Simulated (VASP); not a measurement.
VASP runs on MnAs (space group P6_3/mmc) share one base input (PBE GGA, plane waves, VASP's PBE PAW potentials (set 64)) and change the settings named in each case.

### INCAR
```
ALGO=Normal
ISPIN=2   # spin-polarised
PREC=Accurate
LMAXMIX=4   # l cut-off of mixed one-centre charges
LWAVE=F
SIGMA=0.05
GGA=PE
ENCUT=300   # plane-wave cut-off (eV)
SYSTEM=MnAs
MAGMOM=2*3.5 2*0.0
LORBIT=11
ISMEAR=0   # Gaussian
ISIF=2   # forces and stress, cell fixed
LCHARG=F
LASPH=T   # aspherical one-centre terms
NELM=100   # most electronic steps
EDIFF=1E-6   # SCF stop (eV)
LREAL=F   # projection in real space or not
```

File KPOINTS:
```
Automatic mesh
0
Gamma
5 5 3
0 0 0
```

### POSCAR
```
MnAs
1
    1.8600000000    -3.2216140000     0.0000000000
    1.8600000000     3.2216140000     0.0000000000
    0.0000000000     0.0000000000     5.7000000000
Mn As
2 2
Direct
  0.0000000000   0.0000000000   0.5000000000
  0.0000000000   0.0000000000   0.0000000000
  0.3333330000   0.6666670000   0.2500000000
  0.6666670000   0.3333330000   0.7500000000
```

POTCAR, in this order: Mn_pv As (PBE.64 set). Program: vasp_std.

```json
[
 {"change": "base run", "E(σ→0) (eV/atom)": "-7.0489", "pressure (GPa)": "-3.04", "−TS (eV)": "-0.0056"},
 {"change": "GGA removed, POTCAR Mn_pv As (LDA.64 set)", "E(σ→0) (eV/atom)": "-7.7242", "pressure (GPa)": "(withheld)", "−TS (eV)": "(withheld)"},
 {"change": "GGA_COMPAT = .FALSE., ISPIN removed, ISYM = 0, LNONCOLLINEAR = .TRUE., LSORBIT = .TRUE., MAGMOM = 0.0 0.0 3.5 0.0 0.0 3.5 0.0 0.0 0.0 0.0 0.0 0.0, program vasp_ncl", "E(σ→0) (eV/atom)": "-7.0621", "pressure (GPa)": "-2.93", "−TS (eV)": "-0.0056"},
 {"change": "KPOINTS 3×3×2 Γ-centred mesh", "E(σ→0) (eV/atom)": "-7.0347", "pressure (GPa)": "(withheld)", "−TS (eV)": "(withheld)"}
]
```

Question: Complete the blanks.

Answer: 
- KPOINTS 3×3×2 Γ-centred mesh, pressure (GPa): -5.77
- KPOINTS 3×3×2 Γ-centred mesh, −TS (eV): -0.0042
- GGA removed, POTCAR Mn_pv As (LDA.64 set), pressure (GPa): -14.62
- GGA removed, POTCAR Mn_pv As (LDA.64 set), −TS (eV): -0.0046

Energies of different potentials or functionals have different zeros.  At 300 eV the pressure can carry a Pulay error.

Left out are runs that ran out of time, are held back, or changed the cell or the kind of run, fixed moments of cells without a moment, rows past the twelfth, gaps on odd meshes, pressures of charged cells and columns that move by less than the noise.

The structure is a typed MnAs crystal (P6_3/mmc). The cell was not relaxed at this level.
